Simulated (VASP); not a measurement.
## Which magnetic order does Fe2O3 (Hematite) take?

Aim: compare collinear orders of Fe2O3 (Hematite). The start is a cell from a database of measured crystal structures.

Program: VASP 6.6.1. Level of theory: PBE, DFT+U (Fe d 4.5 eV), spin-polarised, from parallel moments; plane waves and PAW (Fe, O), in the first sound run; inputs show where later runs differ. Results are calculated unless marked as measured.

**1. The starting structure**

The structure is trigonal, space group R-3c (No. 167). Conventional cell: a = 5.038 Å, b = 5.038 Å, c = 13.772 Å, α = 90.00°, β = 90.00°, γ = 120.00°. Nearest to Fe lie 6 O at 1.95 to 2.12 Å. Nearest to O lie 4 Fe at 1.95 to 2.12 Å. Farther neighbours and most contacts between anions are not listed.

Coordinates:

```xyz
10
Lattice="2.5190 1.4543 4.5907 -2.5190 1.4543 4.5907 0.0000 -2.9087 4.5907" Properties=species:S:1:pos:R:3 pbc="T T T"
Fe    0.0000    0.0000    4.8932
Fe    0.0000    0.0000    1.9928
Fe    0.0000    0.0000    8.8788
Fe    0.0000    0.0000   11.7792
O    -0.9779    1.4543    8.0337
O    -0.7706   -1.5740    8.0337
O     1.7484    0.1197    8.0337
O     0.9779   -1.4543    5.7383
O     0.7706    1.5740    5.7383
O    -1.7484   -0.1197    5.7383
```

**2. Magnetic order, 10 atoms, start order ferro**

Each run starts from other signs of the moments at the same geometry and cutoff; gentle mixing helps it keep them. Any wave vector in a name is a fraction of the reciprocal vectors of the first cell as typed.

Input file INCAR:

```
SYSTEM = Fe2O3
PREC = Normal
ENCUT = 480
EDIFF = 1E-06
NELM = 150
ISMEAR = -1
SIGMA = 0.1
LREAL = .FALSE.
ALGO = Normal
GGA = PE
NBANDS = 49
ISPIN = 2
MAGMOM = 4 4 4 4 0 0 0 0 0 0
LDAU = .TRUE.
LDAUTYPE = 2
LDAUL = 2 -1
LDAUU = 4.5 0
LDAUJ = 0 0
LDAUPRINT = 1
LASPH = .TRUE.
LMAXMIX = 4
LORBIT = 11
LWAVE = .FALSE.
LCHARG = .TRUE.
KPAR = 4
AMIX = 0.2
BMIX = 1E-04
AMIX_MAG = 0.8
BMIX_MAG = 1E-04
```

Input file POSCAR:

```
Fe2O3
1.0
    2.5190000000      1.4543453281      4.5906666667
   -2.5190000000      1.4543453281      4.5906666667
    0.0000000000     -2.9086906562      4.5906666667
Fe O
4 6
Direct
    0.3553000000      0.3553000000      0.3553000000
    0.1447000000      0.1447000000      0.1447000000
    0.6447000000      0.6447000000      0.6447000000
    0.8553000000      0.8553000000      0.8553000000
    0.5559000000      0.9441000000      0.2500000000
    0.2500000000      0.5559000000      0.9441000000
    0.9441000000      0.2500000000      0.5559000000
    0.4441000000      0.0559000000      0.7500000000
    0.7500000000      0.4441000000      0.0559000000
    0.0559000000      0.7500000000      0.4441000000
```

Input file KPOINTS:

```
Automatic mesh
0
Gamma
6 6 6
0 0 0
```

PAW data sets: Fe and O (PBE family, release 64).

The run is started by

```
$ mpirun -np 4 vasp_std
```

The program printed:

```text
[banner, memory and clock lines left out]
running    4 mpi-ranks, on    1 nodes
 distrk:  each k-point on    1 cores,    4 groups
 distr:  one band on    1 cores,    1 groups

 POSCAR found type information on POSCAR FeO
 POSCAR found :  2 types and      10 ions
 LDA part: xc-table for (Slater+PW92), standard interpolation
 POSCAR, INCAR and KPOINTS ok, starting setup
 FFT: planning ... GRIDC
 FFT: planning ... GRID_SOFT
 FFT: planning ... GRID
 WAVECAR not read
 entering main loop
       N       E                     dE             d eps       ncg     rms          rms(c)
DAV:   1     0.797439496978E+03    0.79744E+03   -0.30041E+04  6272   0.157E+03
DAV:   2     0.501606835869E+02   -0.74728E+03   -0.67386E+03  6588   0.415E+02
DAV:   3    -0.841736969127E+02   -0.13433E+03   -0.12804E+03  7149   0.199E+02
DAV:   4    -0.901114514691E+02   -0.59378E+01   -0.59031E+01  7871   0.451E+01
DAV:   5    -0.902642037283E+02   -0.15275E+00   -0.15247E+00  7616   0.688E+00    0.537E+01
DAV:   6    -0.692039104939E+02    0.21060E+02   -0.44541E+01  9486   0.772E+01    0.553E+01
DAV:   7    -0.665717436867E+02    0.26322E+01   -0.21351E+01  9472   0.557E+01    0.534E+01
DAV:   8    -0.686854428539E+02   -0.21137E+01   -0.11253E+01  8901   0.538E+01    0.306E+01
DAV:   9    -0.720803029659E+02   -0.33949E+01   -0.43286E+01  9405   0.128E+02    0.552E+01
DAV:  10    -0.678637079310E+02    0.42166E+01   -0.41852E+01  8808   0.103E+02    0.203E+01
DAV:  11    -0.675481669588E+02    0.31554E+00   -0.34446E+00  8623   0.180E+01    0.103E+01
DAV:  12    -0.668607634873E+02    0.68740E+00   -0.14380E+00  9427   0.194E+01    0.434E+00
DAV:  13    -0.669105631308E+02   -0.49800E-01   -0.38602E-01  6836   0.364E+00    0.324E+00
DAV:  14    -0.669206053248E+02   -0.10042E-01   -0.49409E-03  7687   0.421E-01    0.343E+00
DAV:  15    -0.668746152991E+02    0.45990E-01   -0.10203E-01  8365   0.638E+00    0.116E+00
DAV:  16    -0.668784333570E+02   -0.38181E-02   -0.59129E-02  9639   0.339E+00    0.403E-01
DAV:  17    -0.668784814861E+02   -0.48129E-04   -0.14501E-02  7662   0.987E-01    0.461E-01
DAV:  18    -0.668783389613E+02    0.14252E-03   -0.16341E-03  8059   0.773E-01    0.342E-01
DAV:  19    -0.668784747678E+02   -0.13581E-03   -0.41948E-04  7730   0.153E-01    0.164E-01
DAV:  20    -0.668784990276E+02   -0.24260E-04   -0.24611E-04  8834   0.226E-01    0.650E-02
DAV:  21    -0.668784952064E+02    0.38212E-05   -0.35113E-05  7376   0.542E-02    0.250E-02
DAV:  22    -0.668784896104E+02    0.55960E-05   -0.30434E-05  8642   0.426E-02    0.147E-02
DAV:  23    -0.668784885692E+02    0.10412E-05   -0.30581E-06  5652   0.270E-02    0.514E-03
DAV:  24    -0.668784886084E+02   -0.39142E-07   -0.86437E-07  3410   0.814E-03
   1 F= -.66878489E+02 E0= -.66878041E+02  d E =-.895187E-03  mag=    19.9991
```

Wall time 88 s (4 MPI ranks of Intel Xeon Platinum 8259CL at 2.50GHz (Skylake/Cascade Lake), shared host); peak memory 1.3 GiB; 5.7 min of CPU time.

Lines that name or quote the potential files are left out of all logs, and their timing lines are given in words.

From OUTCAR (step 2):

```text
ion  position               nearest neighbor table
   1  0.355  0.355  0.355-  10 1.95   8 1.95   9 1.95   5 2.12   7 2.12   6 2.12   2 2.90   3 2.97
                             3 2.97   3 2.97
   2  0.145  0.145  0.145-   9 1.95   8 1.95  10 1.95   5 2.12   7 2.12   6 2.12   1 2.90   4 2.97
                             4 2.97   4 2.97
   3  0.645  0.645  0.645-   7 1.95   5 1.95   6 1.95   8 2.12   9 2.12  10 2.12   4 2.90   1 2.97
                             1 2.97   1 2.97
   4  0.855  0.855  0.855-   6 1.95   5 1.95   7 1.95   8 2.12   9 2.12  10 2.12   3 2.90   2 2.97
                             2 2.97   2 2.97
   5  0.556  0.944  0.250-   3 1.95   4 1.95   1 2.12   2 2.12
   6  0.250  0.556  0.944-   4 1.95   3 1.95   1 2.12   2 2.12
   7  0.944  0.250  0.556-   3 1.95   4 1.95   1 2.12   2 2.12
   8  0.444  0.056  0.750-   1 1.95   2 1.95   3 2.12   4 2.12
   9  0.750  0.444  0.056-   2 1.95   1 1.95   3 2.12   4 2.12
  10  0.056  0.750  0.444-   1 1.95   2 1.95   3 2.12   4 2.12

  LATTYP: Found a trigonal (rhomboedric) cell.
 ALAT       =     5.4345838643
 COS(alpha) =     0.5703114900

 Subroutine GETGRP returns: Found 12 space group operations
 (whereof  6 operations were pure point group operations)

The static configuration has the point symmetry S_6 .
 The point group associated with its full space group is D_3d.

 Found     32 irreducible k-points:

   k-points           NKPTS =     32   k-points in BZ     NKDIM =     32   number of bands    NBANDS=     49

   dimension x,y,z NGX =    30 NGY =   30 NGZ =   30
   dimension x,y,z NGXF=    60 NGYF=   60 NGZF=   60

   ENCUT  =  480.0 eV  35.28 Ry    5.94 a.u.   9.71  9.71  9.71*2*pi/ulx,y,z

   NELECT =      68.0000    total number of electrons

 k-points in reciprocal lattice and weights: Automatic mesh
   0.00000000  0.00000000  0.00000000       0.005
   0.16666667  0.00000000 -0.00000000       0.028
   0.33333333  0.00000000  0.00000000       0.028
   0.50000000  0.00000000 -0.00000000       0.014
   0.16666667  0.16666667 -0.00000000       0.028
   0.33333333  0.16666667 -0.00000000       0.056
   0.50000000  0.16666667  0.00000000       0.056
  -0.33333333  0.16666667 -0.00000000       0.056
  -0.16666667  0.16666667  0.00000000       0.028
[...]
-0.33333333  0.50000000  0.33333333       0.028
   0.50000000  0.50000000  0.50000000       0.005

atom =   1  type =  1  l = 2

 onsite density matrix

spin component  1

  1.0141  0.0360 -0.0000 -0.0054 -0.0000
  0.0360  1.0290 -0.0000 -0.0000 -0.0054
 -0.0000 -0.0000  0.9862 -0.0000  0.0000
 -0.0054 -0.0000 -0.0000  1.0290 -0.0360
 -0.0000 -0.0054  0.0000 -0.0360  1.0141

spin component  2

  0.1429  0.0987  0.0000 -0.0199  0.0000
  0.0987  0.1995 -0.0000  0.0000 -0.0199
  0.0000 -0.0000  0.0791 -0.0000  0.0000
 -0.0199  0.0000 -0.0000  0.1995 -0.0987
  0.0000 -0.0199  0.0000 -0.0987  0.1429

 occupancies and eigenvectors

  o =  0.0666  v =  0.0000  0.0000  0.0000  0.0000  0.0000 -0.1567 -0.0007  0.0000 -0.6039 -0.7815      0.0000  0.0000  0.0000  0.0000  0.0000  0.0000  0.0000  0.0000  0.0000  0.0000
  o =  0.0666  v =  0.0000  0.0000  0.0000  0.0000  0.0000  0.7815 -0.6039  0.0000  0.0007 -0.1567      0.0000  0.0000  0.0000  0.0000  0.0000  0.0000  0.0000  0.0000  0.0000  0.0000
  o =  0.0791  v =  0.0000  0.0000  0.0000  0.0000  0.0000 -0.0000  0.0000  1.0000  0.0000  0.0000      0.0000  0.0000  0.0000  0.0000  0.0000  0.0000  0.0000  0.0000  0.0000  0.0000
  o =  0.2759  v =  0.0000  0.0000  0.0000  0.0000  0.0000  0.1194 -0.0000  0.0000 -0.7971  0.5920      0.0000  0.0000  0.0000  0.0000  0.0000  0.0000  0.0000  0.0000  0.0000  0.0000
  o =  0.2759  v =  0.0000  0.0000  0.0000  0.0000  0.0000 -0.5920 -0.7971  0.0000  0.0000  0.1194      0.0000  0.0000  0.0000  0.0000  0.0000  0.0000  0.0000  0.0000  0.0000  0.0000
  o =  0.9844  v = -0.1145 -0.0000  0.0000 -0.6321 -0.7664  0.0000  0.0000  0.0000  0.0000  0.0000      0.0000  0.0000  0.0000  0.0000  0.0000  0.0000  0.0000  0.0000  0.0000  0.0000
  o =  0.9844  v =  0.7664 -0.6321  0.0000  0.0000 -0.1145  0.0000  0.0000  0.0000  0.0000  0.0000      0.0000  0.0000  0.0000  0.0000  0.0000  0.0000  0.0000  0.0000  0.0000  0.0000
  o =  0.9862  v = -0.0000  0.0000  1.0000  0.0000  0.0000  0.0000  0.0000  0.0000  0.0000  0.0000      0.0000  0.0000  0.0000  0.0000  0.0000  0.0000  0.0000  0.0000  0.0000  0.0000
  o =  1.0587  v =  0.0934 -0.0000  0.0000 -0.7749  0.6252  0.0000  0.0000  0.0000  0.0000  0.0000      0.0000  0.0000  0.0000  0.0000  0.0000  0.0000  0.0000  0.0000  0.0000  0.0000
  o =  1.0587  v = -0.6252 -0.7749  0.0000  0.0000  0.0934  0.0000  0.0000  0.0000  0.0000  0.0000      0.0000  0.0000  0.0000  0.0000  0.0000  0.0000  0.0000  0.0000  0.0000  0.0000

atom =   2  type =  1  l = 2

 onsite density matrix

spin component  1

  1.0141 -0.0360  0.0000 -0.0054  0.0000
 -0.0360  1.0290 -0.0000  0.0000 -0.0054
  0.0000 -0.0000  0.9862  0.0000  0.0000
 -0.0054  0.0000  0.0000  1.0290  0.0360
  0.0000 -0.0054  0.0000  0.0360  1.0141

spin component  2

  0.1429 -0.0987 -0.0000 -0.0199 -0.0000
 -0.0987  0.1995 -0.0000 -0.0000 -0.0199
 -0.0000 -0.0000  0.0791  0.0000  0.0000
 -0.0199 -0.0000  0.0000  0.1995  0.0987
 -0.0000 -0.0199  0.0000  0.0987  0.1429

 occupancies and eigenvectors

  o =  0.0666  v =  0.0000  0.0000  0.0000  0.0000  0.0000 -0.1570  0.0005 -0.0000 -0.6039  0.7814      0.0000  0.0000  0.0000  0.0000  0.0000  0.0000  0.0000  0.0000  0.0000  0.0000
  o =  0.0666  v =  0.0000  0.0000  0.0000  0.0000  0.0000  0.7814  0.6039 -0.0000  0.0005  0.1570      0.0000  0.0000  0.0000  0.0000  0.0000  0.0000  0.0000  0.0000  0.0000  0.0000
  o =  0.0791  v =  0.0000  0.0000  0.0000  0.0000  0.0000  0.0000  0.0000  1.0000 -0.0000  0.0000      0.0000  0.0000  0.0000  0.0000  0.0000  0.0000  0.0000  0.0000  0.0000  0.0000
  o =  0.2759  v =  0.0000  0.0000  0.0000  0.0000  0.0000  0.1195 -0.0001 -0.0000 -0.7971 -0.5920      0.0000  0.0000  0.0000  0.0000  0.0000  0.0000  0.0000  0.0000  0.0000  0.0000
  o =  0.2759  v =  0.0000  0.0000  0.0000  0.0000  0.0000 -0.5920  0.7971 -0.0000 -0.0001 -0.1195      0.0000  0.0000  0.0000  0.0000  0.0000  0.0000  0.0000  0.0000  0.0000  0.0000
  o =  0.9844  v = -0.1145  0.0000 -0.0000 -0.6321  0.7664  0.0000  0.0000  0.0000  0.0000  0.0000      0.0000  0.0000  0.0000  0.0000  0.0000  0.0000  0.0000  0.0000  0.0000  0.0000
  o =  0.9844  v = -0.7664 -0.6321  0.0000 -0.0000 -0.1145  0.0000  0.0000  0.0000  0.0000  0.0000      0.0000  0.0000  0.0000  0.0000  0.0000  0.0000  0.0000  0.0000  0.0000  0.0000
[...]
onsite density matrix

spin component  1

spin component  2

 occupancies and eigenvectors

  o =  0.0666  v =  0.0000  0.0000  0.0000  0.0000  0.0000 -0.1568  0.0007 -0.0000 -0.6039  0.7815      0.0000  0.0000  0.0000  0.0000  0.0000  0.0000  0.0000  0.0000  0.0000  0.0000
  o =  0.0666  v =  0.0000  0.0000  0.0000  0.0000  0.0000  0.7815  0.6039 -0.0000  0.0007  0.1568      0.0000  0.0000  0.0000  0.0000  0.0000  0.0000  0.0000  0.0000  0.0000  0.0000
  o =  0.0791  v =  0.0000  0.0000  0.0000  0.0000  0.0000  0.0000  0.0000  1.0000 -0.0000  0.0000      0.0000  0.0000  0.0000  0.0000  0.0000  0.0000  0.0000  0.0000  0.0000  0.0000
  o =  0.2759  v =  0.0000  0.0000  0.0000  0.0000  0.0000  0.1195 -0.0001 -0.0000 -0.7971 -0.5920      0.0000  0.0000  0.0000  0.0000  0.0000  0.0000  0.0000  0.0000  0.0000  0.0000
  o =  0.2759  v =  0.0000  0.0000  0.0000  0.0000  0.0000 -0.5920  0.7971 -0.0000 -0.0001 -0.1195      0.0000  0.0000  0.0000  0.0000  0.0000  0.0000  0.0000  0.0000  0.0000  0.0000
  o =  0.9844  v = -0.1146 -0.0000 -0.0000 -0.6321  0.7664  0.0000  0.0000  0.0000  0.0000  0.0000      0.0000  0.0000  0.0000  0.0000  0.0000  0.0000  0.0000  0.0000  0.0000  0.0000
  o =  0.9844  v = -0.7664 -0.6321  0.0000  0.0000 -0.1146  0.0000  0.0000  0.0000  0.0000  0.0000      0.0000  0.0000  0.0000  0.0000  0.0000  0.0000  0.0000  0.0000  0.0000  0.0000
  o =  0.9862  v =  0.0000 -0.0000 -1.0000  0.0000 -0.0000  0.0000  0.0000  0.0000  0.0000  0.0000      0.0000  0.0000  0.0000  0.0000  0.0000  0.0000  0.0000  0.0000  0.0000  0.0000
  o =  1.0587  v =  0.0934  0.0000 -0.0000 -0.7749 -0.6252  0.0000  0.0000  0.0000  0.0000  0.0000      0.0000  0.0000  0.0000  0.0000  0.0000  0.0000  0.0000  0.0000  0.0000  0.0000
  o =  1.0587  v = -0.6252  0.7749 -0.0000  0.0000 -0.0934  0.0000  0.0000  0.0000  0.0000  0.0000      0.0000  0.0000  0.0000  0.0000  0.0000  0.0000  0.0000  0.0000  0.0000  0.0000

 average (electrostatic) potential at core
       1 -47.4871       2 -47.4871       3 -47.4871       4 -47.4871       5 -70.4331
       6 -70.4331       7 -70.4331       8 -70.4331       9 -70.4331      10 -70.4331

 E-fermi :   4.4234

 spin component 1
 k-point     1 :       0.0000    0.0000    0.0000
  band No.  band energies     occupation
    ...
     40       2.9335      1.00000
     41       3.2969      0.99999
     42       3.2969      0.99999
     43       3.8356      0.99721
     44       3.8356      0.99721
     45       8.2090      0.00000
     46      12.1172      0.00000
     47      14.2055      0.00000
     48      14.5134      0.00000
     49      15.1416      0.00000

 k-point     2 :       0.1667    0.0000   -0.0000
  band No.  band energies     occupation
    ...
     40       3.0145      1.00000
     41       3.3120      0.99999
     42       3.3968      0.99997
     43       3.5926      0.99975
     44       3.7055      0.99924
     45       8.7802      0.00000
     46      12.5456      0.00000
     47      13.8072      0.00000
     48      13.8901      0.00000
     49      14.4536      0.00000

 k-point     3 :       0.3333    0.0000    0.0000
  band No.  band energies     occupation
    ...
     40       3.0457      1.00000
     41       3.0952      1.00000
     42       3.1869      1.00000
     43       3.4224      0.99996
     44       3.5032      0.99990
     45      10.0579      0.00000
     46      12.7904      0.00000
     47      13.1437      0.00000
     48      13.3243      0.00000
     49      13.7681      0.00000

 k-point     4 :       0.5000    0.0000   -0.0000
  band No.  band energies     occupation
    ...
     40       2.6902      1.00000
     41       2.9496      1.00000
     42       2.9496      1.00000
     43       3.4756      0.99992
     44       3.4756      0.99992
     45      11.4941      0.00000
     46      11.4941      0.00000
     47      12.9130      0.00000
     48      12.9130      0.00000
     49      14.6169      0.00000

 k-point     5 :       0.1667    0.1667   -0.0000
  band No.  band energies     occupation
    ...
     40       3.0362      1.00000
     41       3.3257      0.99998
     42       3.3456      0.99998
     43       3.5188      0.99988
     44       3.7852      0.99831
     45       8.9233      0.00000
     46      12.5065      0.00000
     47      13.8779      0.00000
     48      13.8934      0.00000
     49      14.5915      0.00000

 k-point     6 :       0.3333    0.1667   -0.0000
  band No.  band energies     occupation
    ...
     40       2.8176      1.00000
     41       3.2516      0.99999
     42       3.3048      0.99999
     43       3.3893      0.99997
     44       3.6614      0.99951
     45       9.8930      0.00000
     46      13.0079      0.00000
     47      13.3326      0.00000
     48      13.5296      0.00000
     49      13.6896      0.00000

  Total        5.9156571      5.9156571      3.3888864      0.0000000      0.0000000      0.0000000
  in kB       93.9270884     93.9270884     53.8077557      0.0000000      0.0000000      0.0000000
  external PRESSURE =      80.5539775 kB  Pullay stress =       0.0000000 kB

  energy-cutoff  :      480.00
  volume of cell :      100.91
      direct lattice vectors                 reciprocal lattice vectors
     2.519000000  1.454345328  4.590666667     0.198491465  0.114599101  0.072611095
    -2.519000000  1.454345328  4.590666667    -0.198491465  0.114599101  0.072611095
     0.000000000 -2.908690656  4.590666667     0.000000000 -0.229198201  0.072611095

 POSITION                                       TOTAL-FORCE (eV/Angst)
 -----------------------------------------------------------------------------------
      0.00000      0.00000      4.89319         0.000000      0.000000     -0.359474
      0.00000      0.00000      1.99281         0.000000      0.000000      0.359474
      0.00000      0.00000      8.87881         0.000000      0.000000      0.359474
      0.00000      0.00000     11.77919         0.000000      0.000000     -0.359474
     -0.97788      1.45435      8.03367        -0.168650      0.000000     -0.000000
     -0.77056     -1.57404      8.03367         0.084325     -0.146055     -0.000000
      1.74844      0.11969      8.03367         0.084325      0.146055     -0.000000
      0.97788     -1.45435      5.73833         0.168650      0.000000     -0.000000
      0.77056      1.57404      5.73833        -0.084325      0.146055     -0.000000
     -1.74844     -0.11969      5.73833        -0.084325     -0.146055     -0.000000
 -----------------------------------------------------------------------------------
    total drift:                               -0.000000      0.000000     -0.000000

  FREE ENERGIE OF THE ION-ELECTRON SYSTEM (eV)
  ---------------------------------------------------
  free  energy   TOTEN  =       -66.8784886084 eV

  energy  without entropy=      -66.8775934211  energy(sigma->0) =      -66.87804101

 total charge
# of ion       s       p       d       tot
------------------------------------------
    1        0.386   0.559   5.809   6.754
    2        0.386   0.559   5.809   6.754
    3        0.386   0.559   5.809   6.754
    4        0.386   0.559   5.809   6.754
    5        1.563   3.498   0.000   5.062
    6        1.563   3.498   0.000   5.062
    7        1.563   3.498   0.000   5.062
    8        1.563   3.498   0.000   5.062
    9        1.563   3.498   0.000   5.062
   10        1.563   3.498   0.000   5.062
--------------------------------------------------
tot         10.925  23.225  23.236  57.386

 magnetization (x)
# of ion       s       p       d       tot
------------------------------------------
    1        0.027   0.045   4.301   4.372
    2        0.027   0.045   4.301   4.372
    3        0.027   0.045   4.301   4.372
    4        0.027   0.045   4.301   4.372
    5        0.021   0.337   0.000   0.358
    6        0.021   0.337   0.000   0.358
    7        0.021   0.337   0.000   0.358
    8        0.021   0.337   0.000   0.358
    9        0.021   0.337   0.000   0.358
   10        0.021   0.337   0.000   0.358
--------------------------------------------------
tot          0.233   2.200  17.203  19.636

[... 6 further parts left out ...]
```

The magnetic state follows from one typed start and may not be the lowest. The gap is read on the k-mesh alone, so it is an upper bound where the band edges lie off the mesh.

This step gave:

```
electronic cycles                                 : 24
electrons                                         : 68
free energy (TOTEN)                               : -66.8785 eV
energy at zero smearing                           : -66.8780 eV
Fermi energy                                      : 4.423 eV
moment of the cell, from the last line of the log : 20.00 μB
metallic                                          : no
gap on the k-mesh                                 : 1.258 eV
least direct gap on the k-mesh                    : 1.486 eV
```

Spin moment in the PAW sphere by atom:

```csv
atom,spin moment in the PAW sphere (μB)
Fe1,4.37
Fe2,4.37
Fe3,4.37
Fe4,4.37
O5,0.36
O6,0.36
O7,0.36
O8,0.36
O9,0.36
O10,0.36
```

Force by atom:

```
atom  x (eV/Å)  y (eV/Å)  z (eV/Å)   size
 Fe1     0.000     0.000    -0.359  0.359
 Fe2     0.000     0.000     0.359  0.359
 Fe3     0.000     0.000     0.359  0.359
 Fe4     0.000     0.000    -0.359  0.359
  O5    -0.169     0.000     0.000  0.169
  O6     0.084    -0.146     0.000  0.169
  O7     0.084     0.146     0.000  0.169
  O8     0.169     0.000     0.000  0.169
  O9    -0.084     0.146     0.000  0.169
 O10    -0.084    -0.146     0.000  0.169
```

(Part 1 of 4 ends here.)

[Lines on the potential files, build, host, timing and source positions are cut from VASP's logs without a mark.]

[Logs are printed without paths, hosts, clocks, repeated set-up lines and the standing remarks that a program may print on its own settings, such as how far it seeks lower states.]

[Hosts, paths, dates, database ids (printed as entryN), source tags and the programs' standing remarks are cut or masked in the printed files.]

[Runs that stopped without an error message from VASP are left out.]

[In band tables of VASP the shares of atoms and orbitals are scaled to a sum of 1 inside the atoms' spheres.]
